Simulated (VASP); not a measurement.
# AcN (F-43m) in VASP: notebook, part 2 of 2

VASP 6.6.1. The steps go on from the part before.

## Step 5: Single point, PBE (26.89 Å³/atom)

This run uses another cell than the first one, of 26.89 Å³/atom.

The input, INCAR:

```
SYSTEM = AcN
  ALGO = Normal
  EDIFF = 1E-6
  ENCUT = 600
  GGA = PE
  GGA_COMPAT = .False.
  ISIF = 2
  ISMEAR = 0
  LASPH = .True.
  LCHARG = .True.
  LELF = .True.
  LMAXMIX = 6
  LREAL = .False.
  LVHAR = .True.
  LWAVE = .False.
  NBANDS = 15
  NELM = 200
  PREC = Accurate
  SIGMA = 0.05
```

The input, KPOINTS:

```
k-points
0
Gamma
  10 10 10
  0 0 0
```

The input, POSCAR:

```
AcN
1.0
    0.0000000000      2.9959823627      2.9959823627
    2.9959823627      0.0000000000      2.9959823627
    2.9959823627      2.9959823627      0.0000000000
Ac N
1 1
Direct
    0.0000000000      0.0000000000      0.0000000000
    0.2500000000      0.2500000000      0.2500000000
```

Potentials or basis: VASP PAW PBE potentials, release 64 (Ac, N).

The run is started by

```bash
$ cat potpaw_PBE.64/Ac/POTCAR potpaw_PBE.64/N/POTCAR > POTCAR
$ mpirun -np 1 vasp_std > vasp.out
```

OUTCAR:

```text
SYSTEM = AcN
   EDIFF = 1E-6
   ENCUT = 600
   GGA = PE
   ISIF = 2
   ISMEAR = 0
   LASPH = .True.
   LREAL = .False.
   NELM = 200
   PREC = Accurate

 ion  position               nearest neighbor table
   1  0.000  0.000  0.000-   2 2.59   2 2.59   2 2.59   2 2.59
   2  0.250  0.250  0.250-   1 2.59   1 2.59   1 2.59   1 2.59

  LATTYP: Found a face centered cubic cell.
 ALAT       =     5.9919647254

  Lattice vectors:

 A1 = (   0.0000000000,   2.9959823627,   2.9959823627)
 A2 = (   2.9959823627,   0.0000000000,   2.9959823627)
 A3 = (   2.9959823627,   2.9959823627,   0.0000000000)

Analysis of symmetry for initial positions (statically):
=====================================================================
 Subroutine PRICEL returns:
 Original cell was already a primitive cell.

 Routine SETGRP: Setting up the symmetry group for a
 face centered cubic supercell.

 Subroutine GETGRP returns: Found 24 space group operations
 (whereof 24 operations were pure point group operations)
 out of a pool of 48 trial point group operations.

The static configuration has the point symmetry T_d .

Analysis of symmetry for dynamics (positions and initial velocities):
=====================================================================
 Subroutine PRICEL returns:
 Original cell was already a primitive cell.

 Routine SETGRP: Setting up the symmetry group for a
 face centered cubic supercell.

 Subroutine GETGRP returns: Found 24 space group operations
 (whereof 24 operations were pure point group operations)
 out of a pool of 48 trial point group operations.

The dynamic configuration has the point symmetry T_d .

 Subroutine INISYM returns: Found 24 space group operations
 (whereof 24 operations are pure point group operations),
 and found     1 'primitive' translations

----------------------------------------------------------------------------------------

                                     Primitive cell

  volume of cell :      53.7833

  direct lattice vectors                    reciprocal lattice vectors
     0.000000000  2.995982363  2.995982363    -0.166890168  0.166890168  0.166890168
     2.995982363  0.000000000  2.995982363     0.166890168 -0.166890168  0.166890168
     2.995982363  2.995982363  0.000000000     0.166890168  0.166890168 -0.166890168

  length of vectors
     4.236958890  4.236958890  4.236958890     0.289062250  0.289062250  0.289062250

  position of ions in fractional coordinates (direct lattice)
     0.000000000  0.000000000  0.000000000
     0.250000000  0.250000000  0.250000000

  ion indices of the primitive-cell ions
   primitive index   ion index
                 1           1
                 2           2

----------------------------------------------------------------------------------------

 KPOINTS: k-points

Automatic generation of k-mesh.
 Grid dimensions read from file:
 generate k-points for:   10   10   10

 Generating k-lattice:

  Cartesian coordinates                     Fractional coordinates (reciprocal lattice)
    -0.016689017  0.016689017  0.016689017     0.100000000  0.000000000  0.000000000
     0.016689017 -0.016689017  0.016689017     0.000000000  0.100000000  0.000000000
     0.016689017  0.016689017 -0.016689017     0.000000000  0.000000000  0.100000000

  Length of vectors
     0.028906225  0.028906225  0.028906225

  Shift w.r.t. Gamma in fractional coordinates (k-lattice)
     0.000000000  0.000000000  0.000000000

 Subroutine IBZKPT returns following result:
 ===========================================

 Found     47 irreducible k-points:

 Following reciprocal coordinates:
            Coordinates               Weight
  0.000000  0.000000  0.000000      1.000000
  0.100000  0.000000  0.000000      8.000000
  0.200000  0.000000  0.000000      8.000000
  0.300000  0.000000  0.000000      8.000000
  0.400000  0.000000  0.000000      8.000000
  0.500000  0.000000  0.000000      4.000000
[... 16 lines left out ...]
  0.300000  0.300000  0.000000      6.000000
  0.400000  0.300000  0.000000     24.000000
 [... further k-points ...]
   k-points           NKPTS =     47   k-points in BZ     NKDIM =     47   number of bands    NBANDS=     15
   number of dos      NEDOS =    301   number of ions     NIONS =      2
   total plane-waves  NPLWV =  46656
   dimension x,y,z NGX =    36 NGY =   36 NGZ =   36
   dimension x,y,z NGXF=    72 NGYF=   72 NGZF=   72
   ions per type =               1   1
   NGX,Y,Z   is equivalent  to a cutoff of  14.13, 14.13, 14.13 a.u.
   NGXF,Y,Z  is equivalent  to a cutoff of  28.25, 28.25, 28.25 a.u.
 SYSTEM =  AcN
   PREC   = accura    normal or accurate (medium, high low for compatibility)
   ISTART =      0    job   : 0-new  1-cont  2-samecut
   ICHARG =      2    charge: 1-file 2-atom 10-const
   ISPIN  =      1    spin polarized calculation?
   LNONCOLLINEAR =      F non collinear calculations
   LSORBIT =      F    spin-orbit coupling
   LASPH  =      T    aspherical Exc in radial PAW
   ENCUT  =  600.0 eV  44.10 Ry    6.64 a.u.   8.46  8.46  8.46*2*pi/ulx,y,z
   NELM   =    200;   NELMIN=  2; NELMDL= -5     # of ELM steps
   EDIFF  = 0.1E-05   stopping-criterion for ELM
   LREAL  =      F    real-space projection
   EDIFFG = 0.1E-04   stopping-criterion for IOM
   NSW    =      0    number of steps for IOM
   IBRION =     -1    ionic relax: 0-MD 1-quasi-New 2-CG
   NFREE  =      0    steps in history (QN), initial steepest desc. (CG)
   ISIF   =      2    stress and relaxation
   ISYM   =      2    0-nonsym 1-usesym 2-fastsym
   POTIM  = 0.5000    time-step for ionic-motion
   TEBEG  =    0.0;   TEEND  =   0.0 temperature during run
   PSTRESS=    0.0 pullay stress
   NELECT =      16.0000    total number of electrons
   NUPDOWN=      -1.0000    fix difference up-down
   EMIN   =  10.00;   EMAX   =-10.00  energy-range for DOS
   EFERMI =   0.00;   METHOD = LEGACY
   ISMEAR =     0;   SIGMA  =   0.05  broadening in eV -4-tet -1-fermi 0-gaus
   EFERMI_NEDOS =   21; number of points for ismear=-14 and -15
   IALGO  =     38    algorithm
   IMIX   =      4    mixing-type and parameters
     AMIX     =   0.40;   BMIX     =  1.00
     AMIX_MAG =   1.60;   BMIX_MAG =  1.00
  volume/ion in A,a.u.               =      26.89       181.47
  Fermi-wavevector in a.u.,A,eV,Ry     =   1.092863  2.065211 16.250101  1.194349
  Thomas-Fermi vector in A             =   2.229137
   LORBIT       =      0    0 simple, 1 ext, 2 COOP (PROOUT), +10 PAW based schemes
   GGA     = PE    functional components
   LHFCALC =     F    Hartree Fock is set to
   AEXX    =    0.0000 exact exchange contribution
   IVDW    =     0    specifies the selected vdW correction
   LEPSILON=     F    determine dielectric tensor
   LRPA    =     F    only Hartree local field effects (RPA)
 non-spin polarized calculation
 Gauss-broadening in eV      SIGMA  =   0.05
  energy-cutoff  :      600.00
  volume of cell :       53.78
 maximum number of plane-waves:      1823
 NGX is ok and might be reduce to    36
   NGX = 17   NGY = 17   NGZ = 17

 number of electron      16.0000000 magnetization

 Free energy of the ion-electron system (eV)
  ---------------------------------------------------
  ext. energy  EPLUGINS =         0.00000000
  ---------------------------------------------------
  free energy    TOTEN  =       -14.43361729 eV

  energy without entropy =      -14.43361425  energy(sigma->0) =      -14.43361577

 E-fermi :   4.4628     XC(G=0):  -9.2201

 val. band max:        4.3551885186   @ k =   0.5000   0.5000   0.0000
 cond. band min:       4.5496441885   @ k =   0.0000   0.0000   0.0000
 fundamental gap:      0.1944556699
 Fermi energy:         4.4627990141

 k-point     1 :       0.0000    0.0000    0.0000
  band No.  band energies     occupation
      1     -29.3073      2.00000
      2      -8.8097      2.00000
      3      -8.8097      2.00000
      4      -8.8097      2.00000
      5      -7.2886      2.00000
      6       2.7339      2.00000
      7       2.7339      2.00000
      8       2.7339      2.00000
      9       4.5496      0.01404
     10       9.4427      0.00000
     11       9.4427      0.00000
     12       9.5716      0.00000
     13       9.5716      0.00000
     14       9.5716      0.00000
     15      12.0587      0.00000
[... 397 lines left out ...]
 k-point    24 :       0.4000    0.3000    0.0000
  band No.  band energies     occupation
      1     -29.2501      2.00000
      2     -10.3176      2.00000
      3      -9.1541      2.00000
      4      -9.1068      2.00000
      5      -5.7967      2.00000
      6       2.1101      2.00000
      7       3.8953      2.00000
      8       3.9058      2.00000
      9       6.4337      0.00000
     10       7.8544      0.00000
     11      10.0506      0.00000
     12      10.5281      0.00000
     13      10.8589      0.00000
     14      11.2968      0.00000
     15      11.3886      0.00000

 [... further k-points ...]
[... 5 lines left out ...]
  --------------------------------------------------------------------------------------
  -------------------------------------------------------------------------------------
  Total       -1.7122014     -1.7122014     -1.7122014     -0.0000000      0.0000000      0.0000000
  in kB      -51.0055796    -51.0055796    -51.0055796     -0.0000000      0.0000000      0.0000000
  external PRESSURE =     -51.0055796 kB  Pullay stress =       0.0000000 kB

 VOLUME and BASIS-vectors are now :
 -----------------------------------------------------------------------------
  energy-cutoff  :      600.00
  volume of cell :       53.78
      direct lattice vectors                 reciprocal lattice vectors
     0.000000000  2.995982363  2.995982363    -0.166890168  0.166890168  0.166890168
     2.995982363  0.000000000  2.995982363     0.166890168 -0.166890168  0.166890168
     2.995982363  2.995982363  0.000000000     0.166890168  0.166890168 -0.166890168

 POSITION                                       TOTAL-FORCE (eV/Angst)
 -----------------------------------------------------------------------------------
      0.00000      0.00000      0.00000         0.000000      0.000000      0.000000
      1.49799      1.49799      1.49799        -0.000000     -0.000000     -0.000000
 -----------------------------------------------------------------------------------
    total drift:                                0.000000      0.000000      0.000000

  FREE ENERGIE OF THE ION-ELECTRON SYSTEM (eV)
  ---------------------------------------------------
  free  energy   TOTEN  =       -14.4336172852 eV

  energy  without entropy=      -14.4336142540  energy(sigma->0) =      -14.43361577
```

stdout:

```text
POSCAR found type information on POSCAR AcN
 POSCAR found :  2 types and       2 ions
 scaLAPACK will be used
 LDA part: xc-table for (Slater+PW92), standard interpolation
 POSCAR, INCAR and KPOINTS ok, starting setup
 FFT: planning ... GRIDC
 FFT: planning ... GRID_SOFT
 FFT: planning ... GRID
 WAVECAR not read
 entering main loop
```

It took 95 s on 1 thread of Intel Xeon 8259CL, shared host; peak memory 0.25 GiB.

What came out:

```
Free energy            : -14.4336 eV
Pressure               : -5.1 GPa
Band gap on the k mesh : 0.19 eV (least direct gap 1.82 eV)
```

Caveat: the cell stands under tension; spin-orbit coupling is left out, which moves the levels of the heavy elements. A k mesh can miss the band edges.

## Step 6: Single point, PBE (27.40 Å³/atom)

This run uses another cell than the first one, of 27.40 Å³/atom.

The input, INCAR:

```
SYSTEM = AcN
PREC = Accurate
ENCUT = 600
EDIFF = 1E-6
ISMEAR = 0
SIGMA = 0.05
LREAL = .FALSE.
LASPH = .TRUE.
NELM = 200
ALGO = Normal
ISIF = 2
LWAVE = .FALSE.
LCHARG = .FALSE.
GGA = PE
NBANDS = 15
GGA_COMPAT = .FALSE.
LMAXMIX = 6
```

The input, KPOINTS:

```
regular mesh
0
G
  10 10 10
  0 0 0
```

The input, POSCAR:

```
AcN
1.0
    0.0000000000      3.0149042154      3.0149042154
    3.0149042154      0.0000000000      3.0149042154
    3.0149042154      3.0149042154      0.0000000000
Ac N
1 1
Direct
    0.0000000000      0.0000000000      0.0000000000
    0.2500000000      0.2500000000      0.2500000000
```

Potentials or basis: VASP PAW PBE potentials, release 64 (Ac, N).

The run is started by

```bash
$ cat potpaw_PBE.64/Ac/POTCAR potpaw_PBE.64/N/POTCAR > POTCAR
$ mpirun -np 1 vasp_std > vasp.out
```

Run time: 2.1 min. Hardware: 1 thread of Intel Xeon 8259CL, shared host; peak memory 0.25 GiB.

It converged, with:

| Quantity | Value |
| --- | --- |
| Free energy | -14.3983 eV |
| Pressure | -6.1 GPa |
| Band gap on the k mesh | 0.19 eV (least direct gap 1.75 eV) |

Levels at points of the mesh, in eV from the valence-band top:
```tsv
k point	band 4	band 5	band 6	band 7	band 8	band 9	band 10	band 11	band 12	band 13
(0.00, 0.00, 0.00)	-13.23	-11.60	-1.56	-1.56	-1.56	0.19	5.03	5.03	5.19	5.19
(0.50, 0.00, 0.00)	-13.36	-10.42	-1.09	-1.09	-0.83	2.41	4.28	4.54	4.54	6.39
(0.50, 0.50, 0.00)	-13.58	-10.03	-2.32	0.00	0.00	2.04	3.42	6.21	6.21	6.25
```

Caveat: the cell stands under tension; spin-orbit coupling is left out, which moves the levels of the heavy elements. A k mesh can miss the band edges.

## Step 7: Overview

```csv
cell,gap on the mesh (eV),pressure (GPa)
"a = 4.158 Å, angles 60.0°, 2 atoms",0.20,-1.6
"a = 4.185 Å, angles 60.0°, 2 atoms",0.20,-2.9
"a = 4.225 Å, angles 60.0°, 2 atoms",0.20,-4.6
"a = 4.237 Å, angles 60.0°, 2 atoms",0.19,-5.1
"a = 4.264 Å, angles 60.0°, 2 atoms",0.19,-6.1
```

Alike in all rows: task single point; level PBE; potentials or basis VASP PAW PBE potentials, release 64 (Ac, N); no spin polarisation; k mesh 10 × 10 × 10; cutoff (eV) 600; smearing gaussian 0.05 eV.

Caveats: spin-orbit coupling is left out, which moves the levels of the heavy elements; the cell stands under tension (at least some runs).

Absolute energies hang on the potentials; compare differences alone.
